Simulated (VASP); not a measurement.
Consider the following.

```
CdSe
1.0
    7.61225     0.00000     0.00000
    0.00000     7.15477     0.00000
    0.00000     0.00000    26.31851
Cd Se
10 10
Direct
  0.16667   0.00000   0.33301
  0.83333   0.50000   0.33301
  0.66667   0.00000   0.41651
  0.33333   0.50000   0.41651
  0.16667   0.00000   0.50000
  0.83333   0.50000   0.50000
  0.66667   0.00000   0.58349
  0.33333   0.50000   0.58349
  0.16667   0.00000   0.66699
  0.83333   0.50000   0.66699
  0.16667   0.37600   0.33301
  0.83333   0.87600   0.33301
  0.66667   0.37600   0.41651
  0.33333   0.87600   0.41651
  0.16667   0.37600   0.50000
  0.83333   0.87600   0.50000
  0.66667   0.37600   0.58349
  0.33333   0.87600   0.58349
  0.16667   0.37600   0.66699
  0.83333   0.87600   0.66699
```

Level of theory: PBE GGA, VASP's PBE PAW potentials (set 64) (plane waves; VASP). Settings: PREC = Normal, LREAL = Auto, EDIFF = 1E-5, 400 eV cut-off, 3×3×1 Γ-centred mesh, Gaussian smearing of 0.050 eV, potentials Cd Se.

Q: The ions are relaxed. What does this cell relax into?

A: 
```
CdSe
1.0
    7.61225     0.00000     0.00000
    0.00000     7.15477     0.00000
    0.00000     0.00000    26.31851
Cd Se
10 10
Direct
  0.11395   0.03191   0.35289
  0.88605   0.53191   0.35289
  0.67230   0.98617   0.41413
  0.32770   0.48617   0.41413
  0.16919   0.99141   0.50000
  0.83081   0.49141   0.50000
  0.67230   0.98617   0.58587
  0.32770   0.48617   0.58587
  0.11395   0.03191   0.64711
  0.88605   0.53191   0.64711
  0.18175   0.37578   0.32742
  0.81825   0.87578   0.32742
  0.66560   0.36606   0.41673
  0.33440   0.86606   0.41673
  0.16709   0.36874   0.50000
  0.83291   0.86874   0.50000
  0.66560   0.36606   0.58327
  0.33440   0.86606   0.58327
  0.18175   0.37578   0.67258
  0.81825   0.87578   0.67258
```

Q: How much energy does the relaxation gain?

A: The energy (σ→0) changes by -90.9 meV/atom, in 21 ionic steps.

```tsv
step	E(σ→0) (eV)	max force (eV/Å)	pressure (GPa)	volume (Å³)
1	-51.5257	1.125	-0.56	1433.41
2	-51.8472	0.983	-0.51	1433.41
3	-52.4695	0.638	-0.35	1433.41
4	-52.3148	1.319	-0.12	1433.41
5	-52.6121	0.830	-0.21	1433.41
6	-52.9157	0.586	-0.32	1433.41
7	-53.1652	0.466	-0.50	1433.41
8	-53.2688	0.179	-0.52	1433.41
9	-53.2769	0.136	-0.51	1433.41
10	-53.2770	0.141	-0.51	1433.41
11	-53.2897	0.123	-0.47	1433.41
12	-53.3026	0.117	-0.37	1433.41
13	-53.3124	0.099	-0.34	1433.41
14	-53.3246	0.074	-0.28	1433.41
15	-53.3253	0.106	-0.26	1433.41
16	-53.3339	0.085	-0.21	1433.41
17	-53.3364	0.080	-0.17	1433.41
18	-53.3365	0.068	-0.18	1433.41
19	-53.3411	0.052	-0.18	1433.41
20	-53.3421	0.053	-0.18	1433.41
21	-53.3441	0.027	-0.19	1433.41
```

The cell is a thin slab with vacuum, built from CdSe (wurtzite): (110) face.
